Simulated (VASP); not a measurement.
Given:

```xyz
3
Lattice="3.1853 0.0000 0.0000 -1.5927 2.7586 0.0000 0.0000 0.0000 19.0753" Properties=species:S:1:pos:R:3 pbc="T T T"
W      1.5927     0.9195     9.5377
S      0.0000     1.8390     7.9660
S      0.0000     1.8390    11.1094
```

Computed with PBE GGA, VASP's PBE PAW potentials (set 64) (plane waves; VASP). Numerical set-up: 400 eV cut-off, Gaussian smearing of 0.050 eV, potentials W_sv S.

The cell holds a wide vacuum, so values per volume refer to the whole cell. Unless said otherwise, spin-orbit coupling is left out, though it shifts the bands of the heavy elements here.

**Question.** Give the energies of bands 7 to 16 at the high-symmetry points, in eV from the valence-band maximum.

**Answer.** 
```json
[
 {"band": "7", "Γ": "-6.34", "M": "-6.46", "K": "-5.73"},
 {"band": "8", "Γ": "-2.83", "M": "-5.12", "K": "-5.34"},
 {"band": "9", "Γ": "-2.83", "M": "-4.41", "K": "-4.47"},
 {"band": "10", "Γ": "-2.12", "M": "-3.39", "K": "-3.90"},
 {"band": "11", "Γ": "-1.61", "M": "-2.15", "K": "-3.24"},
 {"band": "12", "Γ": "-1.61", "M": "-1.27", "K": "-2.39"},
 {"band": "13", "Γ": "-0.05", "M": "-0.93", "K": "0.00"},
 {"band": "14", "Γ": "2.88", "M": "2.84", "K": "1.82"},
 {"band": "15", "Γ": "2.88", "M": "3.29", "K": "3.33"},
 {"band": "16", "Γ": "3.02", "M": "4.04", "K": "4.02"}
]
```

The gap is direct, 1.82 eV, from the valence maximum at K to the conduction minimum at K.

The cell is a sheet with vacuum, built from a generated structure.
